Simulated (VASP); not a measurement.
VASP runs on YSi2 (space group Fddd) share one base input (PBE GGA, plane waves, VASP's PBE PAW potentials (set 64)) and change the settings named in each case.

### INCAR
```
ALGO=Normal
EDIFF=1E-6
ENCUT=300
GGA=PE
ISIF=2
ISMEAR=0
LASPH=.True.
LCHARG=.False.
LMAXMIX=4
LREAL=.False.
LWAVE=.False.
NELM=100
PREC=Accurate
SIGMA=0.272
SYSTEM=YSi2
```

File KPOINTS:
```
Automatic
0
Gamma
  4 4 4
```

**POSCAR**
```
YSi2
1
    0.0000000000     4.5659230000     4.7224450000
    2.6510420000     0.0000000000     4.7224450000
    2.6510420000     4.5659230000     0.0000000000
Si Y
4 2
Direct
  0.6635000000   0.3365000000   0.6635000000
  0.3365000000   0.6635000000   0.3365000000
  0.5865000000   0.9135000000   0.5865000000
  0.9135000000   0.5865000000   0.9135000000
  0.0000000000   0.0000000000   0.0000000000
  0.2500000000   0.2500000000   0.2500000000
```

POTCAR, in this order: Si Y_sv (PBE.64 set). Program: vasp_std.

| change | E(σ→0) (eV/atom) | pressure (GPa) | largest force (eV/Å) | −TS (eV) |
|---|---|---|---|---|
| base run | -5.9882 | 3.06 | 0.429 | -0.1616 |
| GGA removed, POTCAR Si Y_sv (LDA.64 set) | -6.6135 | -1.72 | 0.386 | -0.1627 |
| GGA_COMPAT = .FALSE., LNONCOLLINEAR = .TRUE., LSORBIT = .TRUE., MAGMOM = 0.0 0.0 0.0 0.0 0.0 0.0 0.0 0.0 0.0 0.0 0.0 0.0 0.0 0.0 0.0 0.0 0.0 0.0, program vasp_ncl | -6.0046 | … | … | … |
| KPOINTS 2×2×2 Γ-centred mesh | -6.0487 | 1.14 | 0.169 | -0.0659 |

Some entries are withheld; supply them.

- GGA_COMPAT = .FALSE., LNONCOLLINEAR = .TRUE., LSORBIT = .TRUE., MAGMOM = 0.0 0.0 0.0 0.0 0.0 0.0 0.0 0.0 0.0 0.0 0.0 0.0 0.0 0.0 0.0 0.0 0.0 0.0, program vasp_ncl, pressure (GPa): 3.05
- GGA_COMPAT = .FALSE., LNONCOLLINEAR = .TRUE., LSORBIT = .TRUE., MAGMOM = 0.0 0.0 0.0 0.0 0.0 0.0 0.0 0.0 0.0 0.0 0.0 0.0 0.0 0.0 0.0 0.0 0.0 0.0, program vasp_ncl, largest force (eV/Å): 0.430
- GGA_COMPAT = .FALSE., LNONCOLLINEAR = .TRUE., LSORBIT = .TRUE., MAGMOM = 0.0 0.0 0.0 0.0 0.0 0.0 0.0 0.0 0.0 0.0 0.0 0.0 0.0 0.0 0.0 0.0 0.0 0.0, program vasp_ncl, −TS (eV): -0.1617

Energies of different potentials or functionals have different zeros.  At 300 eV the pressure can carry a Pulay error.

Left out are runs that ran out of time, are held back, or changed the cell or the kind of run, fixed moments of cells without a moment, rows past the twelfth, gaps on odd meshes, pressures of charged cells and columns that move by less than the noise.

The structure was generated: YSi2 was put into an ordered model structure, which need not be its known phase. The cell was not relaxed at this level, forces remain on its atoms.
